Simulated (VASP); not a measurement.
IrRu:

```
Ru Ir
1.0
     2.75769    0.00000    0.00000
     0.00000    2.75769    0.00000
     0.00000    0.00000    3.89974
Ru Ir
1 1
Direct
  0.00000 0.00000 0.00000
  0.50000 0.50000 0.50000
```

The cell was built by a generator and needn't be a form met in nature.

- Program: VASP 6.6.1
- Task: relaxation of cell and atoms
- Functional: r2SCAN
- Potentials or basis: VASP PAW PBE potentials, release 64 (Ru_pv, Ir)
- Cutoff: 600 eV
- k mesh: 10 × 10 × 7
- Occupations: methfessel-paxton, width 0.1 eV
- Spin: no spin polarisation

At the start: pressure -19.4 GPa; volume 14.83 Å³/atom.

Problem. How do energy, volume and symmetry change on relaxing?

Solution. Over 10 steps the energy falls by 59.1 meV/atom and the volume is 13.92 Å³/atom (-6.1 %); space group P4/mmm (No. 123, to 0.05 Å).

Step by step:
| step | energy change (eV) | largest force (eV/Å) | pressure (GPa) | volume (Å³) |
| --- | --- | --- | --- | --- |
| 1 | 0.0000 | 0.0000 | -19.35 | 29.66 |
| 2 | 1.5336 | 0.0000 | 123.93 | 22.61 |
| 3 | -0.1171 | 0.0000 | -1.92 | 27.99 |
| 4 | -0.1180 | 0.0000 | -0.53 | 27.88 |
| 5 | -0.1181 | 0.0000 | -0.01 | 27.84 |
| 6 | -0.1181 | 0.0000 | 0.45 | 27.80 |
| 7 | -0.1179 | 0.0000 | -1.27 | 27.93 |
| 8 | -0.1182 | 0.0000 | -0.28 | 27.85 |
| 9 | -0.1182 | 0.0000 | 0.26 | 27.82 |
| 10 | -0.1183 | 0.0000 | 0.01 | 27.83 |

Final structure:
```yaml
crystal:
  lattice:
    - [2.69561, 0.00000, 0.00000]
    - [0.00000, 2.69561, 0.00000]
    - [0.00000, 0.00000, 3.83067]
  atoms:
    - { symbol: Ru, position: [0.00000, 0.00000, 0.00000] }
    - { symbol: Ir, position: [0.50000, 0.50000, 0.50000] }
```

Caveat: the PAW data sets were made with another functional, which shifts forces and pressure a little.

Timing: the r2SCAN cell relaxation behind this (2 atoms in its input) took 6.8 min of wall time on one MPI rank of Intel Xeon 6975P-C (Granite Rapids). Launch command: `mpirun -np 1 vasp_std > vasp.out`. The host was shared with other jobs, which can slow a run.
